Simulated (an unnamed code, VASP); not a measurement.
**NaTb in two plane-wave programs**

Wanted: the spread between two codes on one cell, functional and k mesh. The cell is invented: As first built, before any earlier steps moved the atoms (in the runner's words): it takes the TbTl structure with some of its atoms replaced by other elements, volume scaled by an estimate. It may not be a known or stable phase. The cell is taken from a series of VASP runs on this material, whose earlier steps may have relaxed, scaled or displaced it; both programs get it as it stands.

Main program and level: unnamed code; plane waves, with VASP 6.6.1 beside it; zone-centre phonons at RPBE.

In doubt: a part-filled 4f shell, where there is one, can sit in one of many states, so energies may not be the lowest and differences between runs may mislead; derivatives with an open 4f shell can jump between states, which bears on forces and vibrations.

## Step 1: The starting structure

It takes space group Pm-3m (No. 221, cubic). Conventional cell: a = 4.182 Å, b = 4.182 Å, c = 4.182 Å, α = 90.00°, β = 90.00°, γ = 90.00°. Nearest to Tb lie 8 Na at 3.62 Å. Nearest to Na lie 8 Tb at 3.62 Å. As first built, before any earlier steps moved the atoms (in the runner's words): sites of the TbTl structure (space group 221) filled with other elements, volume scaled by an estimate. Farther neighbours are not listed.

## Step 2: unnamed code: zone-centre phonons, RPBE

The unnamed code runs on its default PAW (the set named soft_2) files.

Second derivatives magnify differences that forces hide, and they need a tight electronic threshold.

The input, input.yaml:

```yaml
crystal:
  lattice:
    - [4.1824780005, 0.0, 0.0]
    - [0.0, 4.1824780005, 0.0]
    - [0.0, 0.0, 4.1824780005]
  atoms:
    - { symbol: Tb, position: [0.0, 0.0, 0.0], spin: 5.657 }
    - { symbol: Na, position: [0.5, 0.5, 0.5], spin: 0.005 }
hamiltonian:
  xc: rpbe
  pseudopotentials: { kind: paw }
magnetization:
  spin_polarized: true
kpoints:
  mp_grid: { grid: [6, 6, 6] }
scf:
  occupations: { method: fermi_dirac, width: 0.05 }
phonons:
  method: dfpt
  qpoints: [[0, 0, 0]]
```

Command:

```console
$ dft run input.yaml --threads 4 --pin off --max-ram 9216MiB --backend cpu --events-out ev --progress --plain --runs-dir out
```

Numbers of over 12 decimals in the logs are rounded to 6 here.

What it wrote:

```text
Engine: dft, aarch64-unknown-linux-gnu
Pseudopotentials: kind: paw
Pseudopotential: Tb, paw, valence charge 19, recommended cutoff 420 eV (normal), Tb.paw
Pseudopotential: Na, paw, valence charge 9, recommended cutoff 420 eV (normal), Na.paw
Functional definition: RPBE
  parameter kappa = 0.804
  parameter beta = 0.066725
  exchange = rpbe_x(kappa = kappa, mu = beta*pi^2/3)
  correlation = pbe_c(beta = beta)
Crystal: 2 atoms, lattice volume = 73.165 Å³
Basis set: ecut = 420 eV, 1365 PW (Γ), exchange–correlation on 60×60×60 points (8 copies of the dense FFT grid, shifted against one another)
Bands: 21, of which v1, the nominal top of the filled ones, is band 14 counted from 1 (13 counted from 0)
Symmetry: 48 space group operations
Space group: Pm-3m (ITA 221), of the structure as read, at distance tolerance 4.2e-5 Å
Magnetic group: BNS 221.92 (UNI 1594), of the structure as read, at distance tolerance 4.2e-5 Å
k-points: 20 of 216
Non-local potential: Tb, projectors of the file, l = 0: 3, l = 1: 2, l = 2: 2, l = 3: 3
Non-local potential: Na, projectors of the file, l = 0: 3, l = 1: 2, l = 2: 1
PAW form: soft (Blöchl's): semilocal exchange-correlation on the pseudo side does not see the compensation charge
PAW frozen core: Tb, regenerated for the run's functional, and the local potential with it (the file was generated under x = pbe(κ = 0.804, μ = 0.219515), c = pbe(β = 0.066725))
PAW frozen core: Na, regenerated for the run's functional, and the local potential with it (the file was generated under x = pbe(κ = 0.804, μ = 0.219515), c = pbe(β = 0.066725))
PAW one-centre angular grid: Tb, 590 points (default); XC on 64 Gauss nodes
PAW one-centre angular grid: Na, 110 points (default); XC on 64 Gauss nodes
Initial density: superposition of atomic densities (chi_scale 0.1, normalization cell)
Starting moments: Σ|m| = 5.662 μB on 2 of 2 sites
Initial wavefunctions: pseudopotential atomic-orbital guess
Functional: x = rpbe, c = pbe(β = 0.066725)
SCF 1 converged in 15 iterations: F = -11443.293014 eV  dr2 = 1.29e-8
  greatest PAW one-centre occupation: 0.999 electrons in one spin orbital (limit 2), on the Na atom at site 1 (counted from 0), in its partial waves of l = 0
Symmetry: 4 space group operations
k-points: 80 of 216
SCF 2 converged in 38 iterations: F = -11443.313616 eV  dr2 = 2.72e-9
Symmetry: 2 space group operations
k-points: 112 of 216
Initial density: read from a saved state, or passed on in memory by an earlier SCF of this step, an earlier step, the calling program or the single point that the run made first
Starting moments: Σ|m| = 5.662 μB on 2 of 2 sites; this step starts from the density that it was given
Initial wavefunctions: those read from a saved state, or passed on in memory by an earlier step or the calling program
zone centre: on kpoints.mp_grid the ground state, and the responses unless they are solved on pairs of k-points, stand on 80 of the mesh's 216 k-points, reduced under 4 symmetry operations, with k and −k counted as one. Each operation leaves every solved displacement unchanged or reverses it
Stability of the state it starts from, as read at its close in the collinear treatment: could not be told (lowest Ritz value 0.016 of the free energy's curvature over one without interaction, by its minimisation under the symmetry group of the SCF that read it); nothing settles its magnetic order
iter 1 solved again at ethr=1.03e-8 eV; its pass at ethr=3.10e-3 eV (dr2=2.88e-6 eV) is discarded
SCF iter   1: F=—  HF=-11443.313616 eV  |F-HF|=—  |Δ(HF+E_count)|=         —  Δρ=1.28e-6 (↑1.13e-6 ↓1.28e-6)  dr2=1.58e-9  dr2_m=3.27e-10  M=6.302 μB ∫|m|=6.302 μB  β_m=0.65  ethr=1.03e-8  ⟨swp⟩=4.0  Hψ=26313  notcnv=0
preconditioner: auto → Kerker (q_TF=auto, 2.325 Å⁻¹)  [metal: Δε(μ)=0.002 eV  Ē_g=3.878 eV  σ=0.050 eV  W_gap=0.01  n_scr=18 (ndim 8)  ℏωp=15.0 eV  f_vac=0.000  D(μ)=7.18/eV (n_scr^D=80)]
spin=Collinear: Kerker preconditioning applied to the charge; magnetization (m = ρ↑ − ρ↓) channel mixes plain (no charge-response kernel on spin).
SCF iter   2: F=—  HF=-11443.313616 eV  |F-HF|=—  |Δ(HF+E_count)|=  6.77e-10  Δρ=7.26e-7 (↑5.26e-7 ↓7.26e-7)  dr2=3.35e-10  dr2_m=2.05e-10  M=6.302 μB ∫|m|=6.302 μB  β_m=0.63  ethr=5.63e-12  ⟨swp⟩=3.1  Hψ=7185  notcnv=0
SCF iter   3: F=—  HF=-11443.313616 eV  |F-HF|=—  |Δ(HF+E_count)|=   1.46e-9  Δρ=6.82e-7 (↑4.66e-7 ↓6.82e-7)  dr2=1.48e-10  dr2_m=1.74e-10  M=6.302 μB ∫|m|=6.302 μB  β_m=0.82  ethr=1.20e-12  ⟨swp⟩=2.1  Hψ=5374  notcnv=0
SCF iter   4: F=—  HF=-11443.313616 eV  |F-HF|=—  |Δ(HF+E_count)|=   1.36e-9  Δρ=6.70e-7 (↑3.93e-7 ↓6.70e-7)  dr2=1.78e-10  dr2_m=1.30e-10  M=6.302 μB ∫|m|=6.302 μB  β_m=0.91  ethr=1.00e-12  ⟨swp⟩=2.0  Hψ=5259  notcnv=0
SCF iter   5: F=—  HF=-11443.313616 eV  |F-HF|=—  |Δ(HF+E_count)|=   3.23e-9  Δρ=3.05e-7 (↑2.09e-7 ↓3.05e-7)  dr2=1.66e-10  dr2_m=1.45e-11  M=6.302 μB ∫|m|=6.302 μB  β_m=0.95  ethr=1.00e-12  ⟨swp⟩=3.2  Hψ=7477  notcnv=0
SCF iter   6: F=—  HF=-11443.313616 eV  |F-HF|=—  |Δ(HF+E_count)|=  1.60e-10  Δρ=2.03e-7 (↑8.17e-8 ↓2.03e-7)  dr2=4.32e-11  dr2_m=6.05e-12  M=6.302 μB ∫|m|=6.302 μB  β_m=0.98  ethr=1.00e-12  ⟨swp⟩=2.0  Hψ=5342  notcnv=0
SCF iter   7: F=—  HF=-11443.313616 eV  |F-HF|=—  |Δ(HF+E_count)|=  1.49e-10  Δρ=1.45e-7 (↑6.69e-8 ↓1.45e-7)  dr2=1.30e-11  dr2_m=4.61e-12  M=6.302 μB ∫|m|=6.302 μB  β_m=0.99  ethr=1.00e-12  ⟨swp⟩=2.4  Hψ=5194  notcnv=0
SCF iter   8: F=—  HF=-11443.313616 eV  |F-HF|=—  |Δ(HF+E_count)|=  1.02e-10  Δρ=1.17e-7 (↑6.88e-8 ↓1.17e-7)  dr2=3.19e-12  dr2_m=3.76e-12  M=6.302 μB ∫|m|=6.302 μB  β_m=0.99  ethr=1.00e-12  ⟨swp⟩=1.5  Hψ=4417  notcnv=0
SCF iter   9: F=—  HF=-11443.313616 eV  |F-HF|=—  |Δ(HF+E_count)|=  8.00e-11  Δρ=1.08e-7 (↑4.56e-8 ↓1.08e-7)  dr2=2.55e-12  dr2_m=2.59e-12  M=6.302 μB ∫|m|=6.302 μB  β_m=1.00  ethr=1.00e-12  ⟨swp⟩=1.4  Hψ=3425  notcnv=0
SCF iter  10: F=—  HF=-11443.313616 eV  |F-HF|=—  |Δ(HF+E_count)|=  1.09e-10  Δρ=1.08e-7 (↑2.20e-8 ↓1.08e-7)  dr2=1.97e-12  dr2_m=2.09e-12  M=6.302 μB ∫|m|=6.302 μB  β_m=1.00  ethr=1.00e-12  ⟨swp⟩=1.1  Hψ=3378  notcnv=0
SCF iter  11: F=—  HF=-11443.313616 eV  |F-HF|=—  |Δ(HF+E_count)|=  1.49e-10  Δρ=1.00e-7 (↑2.19e-8 ↓1.00e-7)  dr2=1.47e-12  dr2_m=1.83e-12  M=6.302 μB ∫|m|=6.302 μB  β_m=1.00  ethr=1.00e-12  ⟨swp⟩=2.0  Hψ=4085  notcnv=0
SCF iter  12: F=—  HF=-11443.313616 eV  |F-HF|=—  |Δ(HF+E_count)|=  1.67e-10  Δρ=9.64e-8 (↑2.30e-8 ↓9.64e-8)  dr2=1.57e-12  dr2_m=1.66e-12  M=6.302 μB ∫|m|=6.302 μB  β_m=1.00  ethr=1.00e-12  ⟨swp⟩=1.8  Hψ=3817  notcnv=0
SCF iter  13: F=—  HF=-11443.313616 eV  |F-HF|=—  |Δ(HF+E_count)|=  5.13e-10  Δρ=8.83e-8 (↑4.31e-8 ↓8.83e-8)  dr2=2.37e-12  dr2_m=1.90e-12  M=6.302 μB ∫|m|=6.302 μB  β_m=1.00  ethr=1.00e-12  ⟨swp⟩=2.0  Hψ=5505  notcnv=0
SCF iter  14: F=—  HF=-11443.313616 eV  |F-HF|=—  |Δ(HF+E_count)|=  5.02e-10  Δρ=9.61e-8 (↑3.40e-8 ↓9.61e-8)  dr2=4.36e-12  dr2_m=1.71e-12  M=6.302 μB ∫|m|=6.302 μB  β_m=1.00  ethr=1.00e-12  ⟨swp⟩=2.0  Hψ=5540  notcnv=0
SCF iter  15: F=—  HF=-11443.313616 eV  |F-HF|=—  |Δ(HF+E_count)|=  8.31e-10  Δρ=8.24e-8 (↑3.40e-8 ↓8.24e-8)  dr2=4.89e-12  dr2_m=1.47e-12  M=6.302 μB ∫|m|=6.302 μB  β_m=1.00  ethr=1.00e-12  ⟨swp⟩=3.0  Hψ=6784  notcnv=0
SCF iter  16: F=—  HF=-11443.313616 eV  |F-HF|=—  |Δ(HF+E_count)|=  2.73e-11  Δρ=6.12e-8 (↑3.61e-8 ↓6.12e-8)  dr2=4.38e-12  dr2_m=5.08e-13  M=6.302 μB ∫|m|=6.302 μB  β_m=1.00  ethr=1.00e-12  ⟨swp⟩=2.0  Hψ=4664  notcnv=0
SCF iter  17: F=—  HF=-11443.313616 eV  |F-HF|=—  |Δ(HF+E_count)|=  3.64e-12  Δρ=2.11e-8 (↑2.06e-8 ↓2.11e-8)  dr2=5.83e-13  dr2_m=1.35e-13  M=6.302 μB ∫|m|=6.302 μB  β_m=1.00  ethr=1.00e-12  ⟨swp⟩=1.0  Hψ=3360  notcnv=0
SCF iter  18: F=-11443.313616 eV  HF=-11443.313616 eV  |F-HF|=1.82e-12  |Δ(HF+E_count)|=  1.82e-12  Δρ=8.27e-8 (↑1.36e-8 ↓8.27e-8)  dr2=4.50e-12  dr2_m=1.02e-12  M=6.302 μB ∫|m|=6.302 μB  ethr=1.00e-12  ⟨swp⟩=4.2  Hψ=13750  notcnv=0
SCF 3 converged in 18 iterations: F = -11443.313616 eV  dr2 = 4.50e-12
DFPT response loops at Γ: preconditioner auto → Kerker (q_TF=auto, 2.325 Å⁻¹) (partly filled bands, converged f_vac=0.000); β = 1.00, the filter's whole step (`scf.mixing.beta` (0.30) is not read by the response loops under this deck's `scf.mixing.preconditioner`; to damp them name `kerker` or `kerker_dos`, under which they read `scf.mixing.beta`, and type it under 1.00, their step now; both keys bind the ground state too); Broyden in place of MSR1
SCF converged after 18 iterations
Magnetization: 6.3018 μB (17.1509 up, 10.8491 down)
Absolute magnetization: 6.3019 μB (∫|ρ↑−ρ↓|, with the PAW one-centre terms)
Spin contamination: 0.0193 ħ² per cell (⟨S²⟩ above its minimum at these occupations)
Per-site moments (μB) at R_I (Å): [(5.888330, 1.494130), (0.064806, 1.494130)]
Free energy (F): -11443.313616 eV
Harris-Foulkes:  -11443.313616 eV  (|F-HF|=1.82e-12)
Internal energy: -11443.257224 eV  (E = F + TS)
E sigma→0 (E₀):  -11443.285420 eV
Entropy (-TS):   -0.056391 eV (-28.196 meV/atom)
Fermi energy:    6.385384 eV
--- Per-component energies (eV) ---
  E_band       = -325.642889
  E_kinetic    = 463.654527
  E_local      = -4691.525927  (includes V_loc(G=0)·N_el)
  E_nonlocal   = 796.266617
  E_hartree    = 1844.579281
  E_xc         = -223.607162
  E_vxc        = -248.063788  (∫ρ·V_xc dr)
  E_paw        = -7001.524931  (= ΣΔE_a)
  E_vpaw       = -335.133004  (= ΣTr[D̂ρ^β])
  E_aug_tail   = -0.000038  (compensation charges beyond the density's cutoff)
  E_ewald      = -2630.935946
  E_core_change = -0.163647  (= ΣΔE_core)
  E_smearing   = -0.056391  (= −TS)
  E_closure    = -0.000000  (closes the sum)
  Σ components = -11443.313616   (vs F -11443.313616, Δ=0.00e0)
--- Band table (eV; the first three rows and the last of 160) ---
  k-point 0 ↑: bands = [... 10 lower, 2.2659, 2.3514, 2.3859, 2.4491, 2.7688, 3.3306, 6.0677, 6.2021, ... 3 higher]
  k-point 1 ↑: bands = [... 10 lower, 2.3408, 2.3550, 2.3855, 2.4503, 2.7658, 3.3326, 6.1141, 6.2770, ... 3 higher]
  k-point 2 ↑: bands = [... 10 lower, 2.3402, 2.3847, 2.4534, 2.7600, 3.1311, 3.3372, 5.7153, 6.4958, ... 3 higher]
  k-point 79 ↓: bands = [... 10 lower, 6.4601, 6.4863, 6.5168, 6.7172, 6.7436, 7.1307, 7.1446, 7.2817, ... 3 higher]
--- Phonons (Γ-DFPT): 6 representative perturbations + reference, on 80 of 216 k-points (Σ response iterations 18) ---
  k mesh reduced under 4 symmetry operations, with k and −k counted as one. Each operation leaves every solved displacement unchanged or reverses it
  ASR residual: 2.636e-4 → 0.000e0 eV/Å²; symmetrization residual: 2.250e-6 eV/Å²
  ASR residual per site (eV/Å²): 2.64e-4 1.35e-5
  Γ frequencies (cm⁻¹): 0.00 0.00 0.00 150.98 151.30 152.34
  non-analytic LO–TO correction: not included (Born effective charges unavailable; polar crystals: no LO–TO splitting at Γ)
--- Phonons (arbitrary-q DFPT): 1 explicit q-point ---
  q = [0, 0, 0] (of the zone-centre solve; hermiticity 2.63e-6, symmetrization 1.33e-13): -0.00 -0.00 0.00 150.98 151.30 152.34
  sum rule: each row above includes the acoustic sum rule's correction from the zone centre's row sums; it moved no ω² by more than (0.68 cm⁻¹)²
```

Elapsed: 94 s, on 4 threads of Arm Neoverse V2, shared host; peak memory 1 GiB; 5.9 min of CPU time.

[end of part 1 of 2]

[Lines on the potential files, build, host, timing and source positions are cut from VASP's logs without a mark.]

[Logs are printed without paths, hosts, clocks, repeated set-up lines and the standing remarks that a program may print on its own settings, such as how far it seeks lower states.]

[Hosts, paths, dates, database ids (printed as entryN), source tags and the programs' standing remarks are cut or masked in the printed files.]
